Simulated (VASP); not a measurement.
# Si: single point with HSE06

Si:

```
Si
1.0
     0.00000    2.61323    2.80169
     2.61323    0.00000    2.80169
     2.61323    2.61323    0.00000
Si
2
Direct
  0.00000 0.00000 0.00000
  0.25000 0.25000 0.25000
```

This cell differs from its parent crystal: epitaxial xy strain -4.0%.

| Property | Result |
| --- | --- |
| Program | VASP 6.6.1 |
| Task | single point |
| Functional | HSE06 |
| Potentials or basis | VASP PAW PBE potentials, release 64 (Si) |
| Cutoff | 520 eV |
| k mesh | 6 × 6 × 6 |
| Occupations | fermi-dirac, width 0.02 eV |
| Spin | no spin polarisation |

```json
{"Pressure": "5.0 GPa", "Band gap on the k mesh": "0.81 eV, indirect (least direct gap 3.10 eV)"}
```

Stress tensor (GPa, compression positive):
```
 7.77  0.00  0.00
 0.00  7.77  0.00
 0.00  0.00 -0.58
```

Levels at points of the mesh, in eV from the valence-band top:
| k point | band 2 | band 3 | band 4 | band 5 | band 6 | band 7 |
| --- | --- | --- | --- | --- | --- | --- |
| (0.00, 0.00, 0.00) | -0.58 | 0.00 | 0.00 | 3.10 | 3.10 | 3.33 |
| (0.50, 0.00, 0.00) | -8.15 | -1.94 | -1.16 | 1.98 | 3.87 | 4.25 |
| (0.50, 0.50, 0.00) | -9.34 | -3.05 | -3.05 | 1.41 | 1.41 | 11.79 |
| (0.50, 0.00, 0.50) | -8.86 | -3.64 | -3.64 | 0.81 | 0.81 | 10.93 |

Wall time 12 min on 1 thread of Intel(R) Xeon(R) Platinum 8375C CPU @ 2.90GHz (Ice Lake), on a shared host, peak memory 0.26 GiB.

Caveat: the cell differs from its parent crystal (epitaxial xy strain -4.0%); the PAW data sets were made with another functional, which shifts forces and pressure a little. A k mesh can miss the band edges.
